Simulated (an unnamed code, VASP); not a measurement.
# CdO in two plane-wave programs, part 3 of 3

One calculation is typed for both programs; each brings its own data sets. How far apart do they land? The cell is taken from a series of runs on this material, whose earlier steps may have relaxed, scaled, displaced or heated it; both programs get it as it stands.

VASP 6.6.1 and the unnamed code.

So far: Starting point; the unnamed code: zone-centre phonons, LDA, pair 1; VASP: zone-centre phonons, LDA, pair 1; Differences; Other set-ups; the unnamed code: zone-centre phonons, LDA, pair 2.

## (7) VASP: zone-centre phonons, LDA, pair 2

Level of this step: LDA; plane waves and PAW (Cd, O) (VASP).

The same cell, functional (in two slightly different forms) and mesh now go to VASP, with its own data sets.

The input, INCAR:

```
SYSTEM = CdO
PREC = Accurate
ENCUT = 600
EDIFF = 1E-08
NELM = 120
ISMEAR = 0
SIGMA = 0.01
LREAL = .FALSE.
ALGO = Normal
GGA = PW92
NBANDS = 15
LORBIT = 11
LWAVE = .FALSE.
LCHARG = .FALSE.
ISIF = 2
IBRION = 8
LASPH = .TRUE.
GGA_COMPAT = .FALSE.
EFERMI = MIDGAP
NELMDL = -8
KPAR = 2
```

The input, POSCAR:

```
CdO
1.0
    3.6445298728      0.0000000000      0.0000000000
   -1.8222649364      3.0943680928      0.0000000000
    0.0000000000      0.0000000000     23.8000000000
Cd O
1 1
Direct
    0.3312321973      0.6624643945      0.4201680672
    0.6687678028      0.3375356055      0.4201680672
```

The input, KPOINTS:

```
Automatic mesh
0
Gamma
9 9 1
0 0 0
```

PAW data sets: Cd and O (LDA family, release 64).

On the command line:

```sh
$ mpirun -np 2 vasp_std
```

Numbers of over 12 decimals in the logs are rounded to 6 here.

What it wrote:

```text
[banner, memory and clock lines left out]
running    2 mpi-ranks, on    1 nodes
[...]
[... a notice as in an earlier step ...]

 LDA part: xc-table for (Slater(with rela. corr.)+PW92), standard interpolation
 POSCAR, INCAR and KPOINTS ok, starting setup
[...]
entering main loop
       N       E                     dE             d eps       ncg     rms          rms(c)
DAV:   1     0.156129828528E+03    0.15613E+03   -0.66811E+03   750   0.953E+02
DAV:   2     0.946600981435E+01   -0.14666E+03   -0.13385E+03  1090   0.228E+02
DAV:   3    -0.103705029800E+02   -0.19837E+02   -0.19684E+02   764   0.933E+01
DAV:   4    -0.107688222553E+02   -0.39832E+00   -0.39796E+00   869   0.150E+01
[...]
DAV:  26    -0.837705794623E+01   -0.76134E-07   -0.11636E-09   585   0.200E-04    0.379E-05
DAV:  27    -0.837705796584E+01   -0.19607E-07   -0.46429E-10   641   0.149E-04    0.972E-06
DAV:  28    -0.837705797469E+01   -0.88517E-08   -0.73762E-11   571   0.643E-05
   1 F= -.83770580E+01 E0= -.83770580E+01  d E =0.000000E+00
[...]
RMM:  12    -0.353327126729E+00   -0.84633E-07   -0.53926E-08  1421   0.225E-05    0.449E-06
RMM:  13    -0.353327110724E+00    0.16005E-07    0.32846E-08  1465   0.172E-05    0.335E-06
RMM:  14    -0.353327102203E+00    0.85206E-08    0.52983E-08  1514   0.198E-05    0.184E-06
 first order change of Fermi-energy   0.51307E+00
 force on displaced ion       2 direction 2 :  -0.000  -9.922   0.000
 Linear response progress:
  Degree of freedom:   6/  6
       N       E                     dE             d eps       ncg     rms          rms(c)
RMM:   1    -0.387914602216E+00   -0.38791E+00    0.25501E-01  1397   0.344E+00
RMM:   2    -0.381616773222E+00    0.62978E-02   -0.56353E-03  1150   0.509E-01    0.115E-01
RMM:   3    -0.382341603036E+00   -0.72483E-03   -0.56598E-04  1250   0.138E-01    0.628E-02
RMM:   4    -0.383350698565E+00   -0.10091E-02   -0.42190E-04  1248   0.115E-01    0.136E-02
[...]
RMM:  14    -0.383297204051E+00   -0.19061E-06   -0.12966E-07  1545   0.174E-04    0.817E-06
RMM:  15    -0.383297129154E+00    0.74897E-07   -0.17204E-07  1531   0.845E-05    0.454E-06
RMM:  16    -0.383297133270E+00   -0.41164E-08   -0.31191E-08  1520   0.568E-05    0.119E-06
 first order change of Fermi-energy   0.53569E-03
 force on displaced ion       2 direction 3 :  -0.000   0.001  -1.796
 Linear response finished
```

OUTCAR, selected parts (step 7):

```text
  Total       -0.5422453     -0.3804689     -0.0543077      0.0000000      0.0000000      0.0000000
  in kB       -3.2368008     -2.2711159     -0.3241767      0.0000000      0.0000000      0.0000000
  external PRESSURE =      -1.9440311 kB  Pullay stress =       0.0000000 kB

 POSITION                                       TOTAL-FORCE (eV/Angst)
 -----------------------------------------------------------------------------------
      0.00000      2.04991     10.00000        -0.000000      0.001350      0.000000
      1.82226      1.04446     10.00000         0.000000     -0.001350      0.000000
 -----------------------------------------------------------------------------------
    total drift:                               -0.000000      0.000008     -0.000039

[... 2 further parts left out ...]
```

## (8) Differences

What differs besides the data sets and the points named for the pairs above, as far as they apply: the data sets hold 26 valence electrons in the unnamed code (on its PAW soft_1 files) and 18 in VASP. Total energies have different zeros and are not compared.

The two programs side by side:

```tsv
quantity	unnamed code	VASP	difference
optical mode 1 (cm⁻¹)	197.8	186.5	+6.04 %
optical mode 2 (cm⁻¹)	412.6	438.9	-5.99 %
optical mode 3 (cm⁻¹)	439.4	465.6	-5.62 %
```

Modes are paired by rising frequency, not by their patterns, so a pair may set unlike modes beside each other; they are those without the splitting of longitudinal modes. Where the cell holds vacuum, a pressure given here is an average over it and none of the material.

## (9) the unnamed code: zone-centre phonons, LDA, pair 3

Second derivatives magnify differences that forces hide, and they need a tight electronic threshold.

The cell is taken from a series of runs on this material, whose earlier steps may have relaxed, scaled, displaced or heated it; both programs get it as it stands.

The input, input.yaml:

```yaml
crystal:
  lattice:
    - [3.5730685027, 0.0, 0.0]
    - [-1.7865342514, 3.1562554547, 0.0]
    - [0.0, 0.0, 23.8]
  atoms:
    - { symbol: Cd, position: [0.3353253289, 0.6706506578, 0.4201680672] }
    - { symbol: O, position: [0.6646746711, 0.3293493422, 0.4201680672] }
  periodic: [true, true, false]
kpoints:
  mp_grid: { grid: [9, 9, 1] }
hamiltonian:
  xc: lda
  pseudopotentials: { kind: paw, paw: { folder: soft_1 }, xc_functional: pbe }
scf:
  occupations: { method: fixed }
output:
  eigenvalues: true
phonons:
  method: dfpt
```

On the command line:

```sh
$ dft run input.yaml --threads 4 --pin off --max-ram 16384MiB --backend cpu --events-out ev --progress --plain --runs-dir out
```

What it wrote:

```text
[...]
Crystal: 2 atoms, lattice volume = 268.405 Å³
Basis set: ecut = 420 eV, 5165 PW (Γ), exchange–correlation on 60×60×320 points (8 copies of the dense FFT grid, shifted against one another)
Bands: 17, of which v1, the nominal top of the filled ones, is band 13 counted from 1 (12 counted from 0)
Symmetry: 4 space group operations
[...]
k-point 2: bands = [... 9 lower, -11.6349, -7.1826, -6.8549, -5.9847, -2.9236, -0.7818 (-0.7818°), 0.7270, 1.0925]
  k-point 24: bands = [... 9 lower, -11.4385, -8.3549, -7.4159, -6.2656, -0.9952, 0.0211, 2.2326, 2.5626]
  ° read free of the cell's end (the report's vacuum.weakly_bound_levels)
[...]
ASR residual: 1.396e-4 → 0.000e0 eV/Å²; symmetrization residual: 6.326e-6 eV/Å²
[...]
ASR residual per site (eV/Å²): 1.26e-5 1.40e-4
  Γ frequencies (cm⁻¹): 0.00 0.00 0.00 197.80 412.68 439.31
[...]
[key lines of the parts left out:]
SCF converged after 12 iterations
Free energy (F): -8671.842982 eV
Fermi energy:    -5.279090 eV
```

Elapsed: 23 s, on 4 threads of Arm Neoverse V1, shared host; peak memory 0.74 GiB.

## (10) VASP: zone-centre phonons, LDA, pair 3

The same cell, functional (in two slightly different forms) and mesh now go to VASP, with its own data sets.

INCAR is that of step 7.

The input, POSCAR:

```
CdO
1.0
    3.5730685027      0.0000000000      0.0000000000
   -1.7865342514      3.1562554547      0.0000000000
    0.0000000000      0.0000000000     23.8000000000
Cd O
1 1
Direct
    0.3353253289      0.6706506578      0.4201680672
    0.6646746711      0.3293493422      0.4201680672
```

KPOINTS is that of step 7.

On the command line:

```sh
$ mpirun -np 2 vasp_std
```

What it wrote:

```text
[... set-up lines as in an earlier step ...]
 entering main loop
       N       E                     dE             d eps       ncg     rms          rms(c)
DAV:   1     0.154646307174E+03    0.15465E+03   -0.65669E+03   750   0.948E+02
DAV:   2     0.953314804134E+01   -0.14511E+03   -0.13351E+03  1079   0.229E+02
DAV:   3    -0.103500511436E+02   -0.19883E+02   -0.19633E+02   792   0.919E+01
DAV:   4    -0.107687569888E+02   -0.41871E+00   -0.41835E+00   897   0.154E+01
[...]
DAV:  26    -0.837700899524E+01   -0.10662E-06   -0.14040E-09   586   0.140E-04    0.274E-05
DAV:  27    -0.837700900989E+01   -0.14644E-07   -0.25241E-10   641   0.657E-05    0.871E-06
DAV:  28    -0.837700901666E+01   -0.67703E-08   -0.60132E-11   571   0.451E-05
   1 F= -.83770090E+01 E0= -.83770090E+01  d E =0.000000E+00
 Linear response reoptimize wavefunctions to high precision
DAV:   1    -0.837700901908E+01   -0.24256E-08    0.57339E-11   564   0.272E-05
DAV:   2    -0.837700901914E+01   -0.59117E-10    0.94902E-11   655   0.868E-06
 Linear response DOF=           6
 Linear response progress:
[...]
RMM:  11    -0.353234868427E+00    0.49138E-07   -0.66158E-09  1351   0.282E-05    0.613E-06
RMM:  12    -0.353234937098E+00   -0.68671E-07   -0.11757E-08  1422   0.183E-05    0.365E-06
RMM:  13    -0.353234929548E+00    0.75496E-08    0.14591E-08  1396   0.122E-05    0.244E-06
 first order change of Fermi-energy  -0.55355E+00
 force on displaced ion       2 direction 2 :   0.000 -11.173   0.000
 Linear response progress:
  Degree of freedom:   6/  6
       N       E                     dE             d eps       ncg     rms          rms(c)
RMM:   1    -0.387915130046E+00   -0.38792E+00    0.25501E-01  1397   0.344E+00
RMM:   2    -0.381617871910E+00    0.62973E-02   -0.56431E-03  1153   0.509E-01    0.115E-01
RMM:   3    -0.382342163659E+00   -0.72429E-03   -0.56829E-04  1256   0.138E-01    0.628E-02
RMM:   4    -0.383350564133E+00   -0.10084E-02   -0.41867E-04  1246   0.114E-01    0.136E-02
[...]
RMM:  16    -0.383297500736E+00    0.42920E-08    0.10308E-07  1517   0.568E-05    0.123E-06
RMM:  17    -0.383297484643E+00    0.16094E-07    0.66285E-08  1344   0.172E-05    0.832E-07
RMM:  18    -0.383297479119E+00    0.55239E-08    0.15717E-08  1317   0.105E-05    0.161E-07
 first order change of Fermi-energy   0.46293E-03
 force on displaced ion       2 direction 3 :  -0.000   0.000  -1.791
 Linear response finished
```

OUTCAR, selected parts (step 10):

```text
  Total       -0.3733314     -0.5480899     -0.0542217      0.0000000      0.0000000      0.0000000
  in kB       -2.2285103     -3.2716884     -0.3236632      0.0000000      0.0000000      0.0000000
  external PRESSURE =      -1.9412873 kB  Pullay stress =       0.0000000 kB

 POSITION                                       TOTAL-FORCE (eV/Angst)
 -----------------------------------------------------------------------------------
     -0.00000      2.11674     10.00000         0.000000     -0.001060      0.000000
      1.78653      1.03951     10.00000        -0.000000      0.001060      0.000000
 -----------------------------------------------------------------------------------
    total drift:                               -0.000001     -0.000535     -0.000027

[... 1 part as in an earlier step ...]

[... 1 further part left out ...]
```

## (11) Differences

What differs besides the data sets and the points named for the pairs above, as far as they apply: the data sets hold 26 valence electrons in the unnamed code (on its PAW soft_1 files) and 18 in VASP. Total energies have different zeros and are not compared.

Both answers:

```tsv
quantity	unnamed code	VASP	difference
optical mode 1 (cm⁻¹)	197.8	186.4	+6.14 %
optical mode 2 (cm⁻¹)	412.7	439.0	-5.99 %
optical mode 3 (cm⁻¹)	439.3	465.8	-5.68 %
```

Modes are paired by rising frequency, not by their patterns, so a pair may set unlike modes beside each other; they are those without the splitting of longitudinal modes. Where the cell holds vacuum, a pressure given here is an average over it and none of the material.

## (12) Results

| Quantity | Value |
| --- | --- |
| r.m.s. difference of the optical zone-centre modes, each program's sorted by frequency (zone-centre phonons, LDA, pair 1) | 22 cm⁻¹ |
| difference in optical mode 1 (zone-centre phonons, LDA, pair 1) | +6.3 % |
| r.m.s. difference of the optical zone-centre modes, each program's sorted by frequency (zone-centre phonons, LDA, pair 2) | 22 cm⁻¹ |
| difference in optical mode 1 (zone-centre phonons, LDA, pair 2) | +6.0 % |
| r.m.s. difference of the optical zone-centre modes, each program's sorted by frequency (zone-centre phonons, LDA, pair 3) | 23 cm⁻¹ |
| difference in optical mode 1 (zone-centre phonons, LDA, pair 3) | +6.1 % |

What this shows: The r.m.s. difference of the optical zone-centre modes, each program's sorted by frequency is 22 cm⁻¹ (zone-centre phonons, LDA, pair 1). The data sets hold unlike numbers of valence electrons (26 in the unnamed code and 18 in VASP), so part of the differences may come from the potentials. Among the rows given in per cent, the largest difference of the zone-centre phonons, LDA, pair 1 pair is in optical mode 1, +6.3 %. Zone-centre phonons, LDA, pair 1, VASP with the data sets Cd_sv_GW and O: the difference in optical mode 1 goes from 6.3 to 2.1 %; the difference in optical mode 2 to 3 goes from -5.7 to -1.2 %. Among the rows given in per cent, the largest difference of the zone-centre phonons, LDA, pair 2 pair is in optical mode 1, +6.0 %. What causes the difference of the zone-centre phonons, LDA, pair 2 pair stays open here. Among the rows given in per cent, the largest difference of the zone-centre phonons, LDA, pair 3 pair is in optical mode 1, +6.1 %. 2 further pairs of this series are not shown here. Such differences can come from data sets, numerical settings and the points named under the comparisons, not from the functional's error against experiment.

[Lines on the potential files, build, host, timing and source positions are cut from VASP's logs without a mark.]

[Logs are printed without paths, hosts, clocks, repeated set-up lines and the standing remarks that a program may print on its own settings, such as how far it seeks lower states.]

[Hosts, paths, dates, database ids (printed as entryN), source tags and the programs' standing remarks are cut or masked in the printed files.]

[VASP runs that did not converge can be left out without a line of their own.]
